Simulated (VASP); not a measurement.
Data:

```xyz
1
Lattice="-3.0500 3.0500 3.0500 3.0500 -3.0500 3.0500 3.0500 3.0500 -3.0500" Properties=species:S:1:pos:R:3 pbc="T T T"
Cs     0.0000     0.0000     0.0000
```

Method: TPSS meta-GGA, VASP's PBE PAW potentials (set 64) (plane waves; VASP 6.6.1). Run with 520 eV cut-off, 8×8×8 Γ-centred mesh, first-order Methfessel-Paxton smearing of 0.10 eV, potentials Cs_sv.

Energy and stress use the plane-wave basis of the starting cell.

Question: The ions, cell shape and volume are relaxed. What does this cell relax into?

Answer: 
```xyz
1
Lattice="-3.1410 3.1410 3.1410 3.1410 -3.1410 3.1410 3.1410 3.1410 -3.1410" Properties=species:S:1:pos:R:3 pbc="T T T"
Cs     0.0000     0.0000     0.0000
```
Space group Im-3m (229), at a tolerance of 0.03 Å.

Question: How does the volume change from the first to the last step, and can the energy change be read from the table?

Answer: The volume changes by +9.2 %, in 7 ionic steps. The energy change can't be read from the table. Electronic self-consistency was missed during the run, and steps 1 and 2 don't fit the later ones: the pressure rises as the cell expands, and step 2 lies below the final energy. Steps 3 to 7 are consistent with each other and lead to the relaxed cell.

| step | E(σ→0) (eV) | max force (eV/Å) | pressure (GPa) | volume (Å³) |
|---|---|---|---|---|
| 1 | -8.6541 | 0.000 | 0.67 | 113.49 |
| 2 | -8.6564 | 0.000 | 1.13 | 121.48 |
| 3 | -8.6354 | 0.000 | -0.23 | 147.70 |
| 4 | -8.6425 | 0.000 | -0.19 | 142.19 |
| 5 | -8.6520 | 0.000 | -0.09 | 131.56 |
| 6 | -8.6544 | 0.000 | -0.04 | 126.46 |
| 7 | -8.6548 | 0.000 | -0.01 | 123.95 |

The compound is Cs in the bcc structure. This run relaxes it. Symmetry was kept, so distortions that lower it aren't found.
